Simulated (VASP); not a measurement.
Level of theory: PBEsol GGA, VASP's PBE PAW potentials (set 64) (plane waves; VASP).

VASP ran on this input.

POSCAR:
```
C
1
    2.4397091280     0.0000000000     0.0000000000
    0.0000000000     2.4397091280     0.0000000000
    0.0000000000     0.0000000000     3.5832342014
C
4
Direct
  0.0000000000   0.0000000000   0.0000000000
  0.5000000000   0.0000000000   0.2500000000
  0.5000000000   0.5000000000   0.5000000000
  0.0000000000   0.5000000000   0.7500000000
```

**INCAR**
```
SYSTEM = C
PREC = Accurate
ENCUT = 520
EDIFF = 1E-6
NELM = 100
ALGO = Normal
LREAL = .FALSE.
LASPH = .TRUE.
ISMEAR = 0
SIGMA = 0.05
GGA = PS
LWAVE = .TRUE.
LCHARG = .FALSE.
LORBIT = 11
ISIF = 2
```

KPOINTS_OPT:
```
k-points along high-symmetry lines
15
Line-mode
Reciprocal
  0.000000   0.000000   0.000000 ! GAMMA
  0.500000   0.500000   0.000000 ! S

  0.000000   0.000000   0.000000 ! GAMMA
  0.000000   0.000000   0.500000 ! Z

  0.000000   0.000000   0.000000 ! GAMMA
  0.500000   0.000000   0.000000 ! X

  0.000000   0.000000   0.000000 ! GAMMA
  0.000000   0.500000   0.000000 ! Y

  0.000000   0.000000   0.000000 ! GAMMA
  0.500000   0.000000   0.500000 ! U

  0.000000   0.000000   0.000000 ! GAMMA
  0.000000   0.500000   0.500000 ! T

  0.500000   0.500000   0.000000 ! S
  0.500000   0.500000   0.500000 ! R

  0.000000   0.000000   0.500000 ! Z
  0.500000   0.500000   0.500000 ! R
```

### KPOINTS
```
K-points
0
G
9 9 6
0 0 0
```

POTCAR, in this order: C (PBE.64 set). Program: vasp_std.

The run wrote:

OSZICAR:
```
       N       E                     dE             d eps       ncg     rms          rms(c)
DAV:   1     0.313791521645E+02    0.31379E+02   -0.89216E+03  1440   0.133E+03
DAV:   2    -0.375090310566E+02   -0.68888E+02   -0.62886E+02  2108   0.211E+02
DAV:   3    -0.398979052393E+02   -0.23889E+01   -0.23659E+01  1852   0.377E+01
DAV:   4    -0.399189719607E+02   -0.21067E-01   -0.21031E-01  1764   0.397E+00
DAV:   5    -0.399192890225E+02   -0.31706E-03   -0.31692E-03  1808   0.429E-01    0.856E+00
DAV:   6    -0.387462926390E+02    0.11730E+01   -0.77004E-01  1572   0.709E+00    0.507E+00
DAV:   7    -0.383404560853E+02    0.40584E+00   -0.87310E-01  1616   0.771E+00    0.110E+00
DAV:   8    -0.383412836206E+02   -0.82754E-03   -0.14844E-02  1712   0.105E+00    0.366E-02
DAV:   9    -0.383413178013E+02   -0.34181E-04   -0.10063E-04  1768   0.991E-02    0.237E-02
DAV:  10    -0.383413338497E+02   -0.16048E-04   -0.10811E-05  1704   0.350E-02    0.277E-03
DAV:  11    -0.383413335541E+02    0.29564E-06   -0.39792E-07  1192   0.543E-03
   1 F= -.38341334E+02 E0= -.38341334E+02  d E =-.388668E-18
       N       E                     dE             ncg
       N       E                     dE             ncg
```

OUTCAR:
```
------------------------ aborting loop because EDIFF is reached ----------------------------------------
  FORCE on cell =-STRESS in cart. coord.  units (eV):
  Direction    XX          YY          ZZ          XY          YZ          ZX
  --------------------------------------------------------------------------------------
  Total        5.2388820      5.2388820      0.1072382      0.0000000     -0.0000000      0.0000000
  in kB      393.5481766    393.5481766      8.0558014      0.0000000     -0.0000000      0.0000000
  external PRESSURE =     265.0507182 kB  Pullay stress =       0.0000000 kB
  volume of cell :       21.33
      direct lattice vectors                 reciprocal lattice vectors
     2.439709128  0.000000000  0.000000000     0.409884928  0.000000000  0.000000000
     0.000000000  2.439709128  0.000000000     0.000000000  0.409884928  0.000000000
     0.000000000  0.000000000  3.583234201     0.000000000  0.000000000  0.279077488
 POSITION                                       TOTAL-FORCE (eV/Angst)
 -----------------------------------------------------------------------------------
      0.00000      0.00000      0.00000        -0.000000     -0.000000      0.000000
      1.21985      0.00000      0.89581        -0.000000      0.000000     -0.000000
      1.21985      1.21985      1.79162         0.000000     -0.000000      0.000000
      0.00000      1.21985      2.68743        -0.000000      0.000000     -0.000000
 -----------------------------------------------------------------------------------
    total drift:                                0.000000     -0.000000      0.000000
  FREE ENERGIE OF THE ION-ELECTRON SYSTEM (eV)
  ---------------------------------------------------
  free  energy   TOTEN  =       -38.3413335541 eV

  energy  without entropy=      -38.3413335541  energy(sigma->0) =      -38.34133355

 total charge

# of ion       s       p       d       tot
------------------------------------------
    1        0.835   1.808   0.000   2.643
    2        0.835   1.808   0.000   2.643
    3        0.835   1.808   0.000   2.643
    4        0.835   1.808   0.000   2.643
--------------------------------------------------
tot          3.339   7.233   0.000  10.571
```
(Selected blocks of OUTCAR.)

The compound is C in the diamond structure. This cell is a film held at an in-plane strain of -3 % and -3 %.
